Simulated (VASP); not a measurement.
A cell of TiSe2 (1T layered) near equilibrium:

```
TiSe2
1.0
    1.77011    -3.06592     0.00000
    1.77011     3.06592     0.00000
    0.00000     0.00000     6.55909
Ti Se
1 2
Direct
  0.00000   0.00000   0.00000
  0.33333   0.66667   0.23619
  0.66667   0.33333   0.76381
```

Method: PBE GGA, VASP's PBE PAW potentials (set 64) (plane waves; VASP 6.6.1).

Without a dispersion term in the relaxation, distances and binding between the weakly bound layers, chains or molecules are unreliable, and so is what depends on them.

| run | ΔE (meV/atom) | σxx | σyy | σzz | largest shear component, with its sign (GPa) |
|---|---|---|---|---|---|
| as it is | 0.0 | 0.16 | 0.16 | -0.03 | 0.00 |
| after one change | 2.1 | 0.97 | 0.97 | 1.78 | 0.00 |
Stress is in GPa, positive when the cell is compressed. The atoms keep their fractional coordinates in the changed cell and aren't relaxed, so the layers themselves are strained too and the response is stiffer than that of the relaxed crystal.

### Question
Which change was made?
A) biaxial strain of +1.0 % in the xy plane
B) uniaxial strain of -1.5 % along z
C) biaxial strain of +0.5 % in the xy plane

### Answer
B, uniaxial strain of -1.5 % along z

The compound is TiSe2 in the 1T layered structure.
